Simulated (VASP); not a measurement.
Computed with PBEsol GGA, VASP's PBE PAW potentials (set 64) (plane waves; VASP).

The input files of a VASP run:

File KPOINTS:
```
K-points
0
G
6 6 6
0 0 0
```

**INCAR**
```
SYSTEM = CsI
PREC = Accurate
ENCUT = 480
EDIFF = 1E-7
NELM = 100
ALGO = Normal
LREAL = .FALSE.
LASPH = .TRUE.
ISMEAR = 0
SIGMA = 0.05
GGA = PS
LMAXMIX = 4
LWAVE = .FALSE.
LCHARG = .FALSE.
ISIF = 3
IBRION = 2
NSW = 40
EDIFFG = -0.01
PSTRESS = 100
```

**POSCAR**
```
CsI
1
    4.0432990393    -0.0000000000     0.0000000000
    0.0000000000     4.0432990393     0.0000000000
   -0.0000000000    -0.0000000000     4.0432990393
Cs I
1 1
Direct
  0.0000000000   0.0000000000   0.0000000000
  0.5000000000   0.5000000000   0.5000000000
```

POTCAR, in this order: Cs_sv I (PBE.64 set). Program: vasp_std.

Unless said otherwise, spin-orbit coupling is left out, though it shifts the bands of the heavy elements here.

Task: Predict the energy per atom (σ→0, without the pressure–volume term) and band gap (on the k-mesh).

Result: 
```yaml
energy per atom (σ→0): -2599 meV/atom
band gap (on the k-mesh): 3.04 eV
```

### OSZICAR
```
...
DAV:   7    -0.519766462951E+01    0.20577E-01   -0.11437E-01   572   0.198E+00    0.573E-01
DAV:   8    -0.519828834319E+01   -0.62371E-03   -0.98490E-03   544   0.696E-01    0.174E-01
DAV:   9    -0.519828258860E+01    0.57546E-05   -0.27572E-04   580   0.137E-01    0.122E-01
DAV:  10    -0.519829686487E+01   -0.14276E-04   -0.34041E-04   556   0.112E-01    0.441E-02
DAV:  11    -0.519829281474E+01    0.40501E-05   -0.58798E-05   528   0.575E-02    0.670E-03
DAV:  12    -0.519829326234E+01   -0.44760E-06   -0.38948E-06   576   0.130E-02    0.182E-03
DAV:  13    -0.519829332546E+01   -0.63123E-07   -0.12205E-07   412   0.287E-03
   1 F= -.10725994E+01 E0= -.10725994E+01  d E =-.107260E+01
```

The compound is CsI in the CsCl type structure. It was relaxed first under an external pressure of 10 GPa. F and E0 in the last line of the OSZICAR include the pressure–volume term, so they are enthalpies.
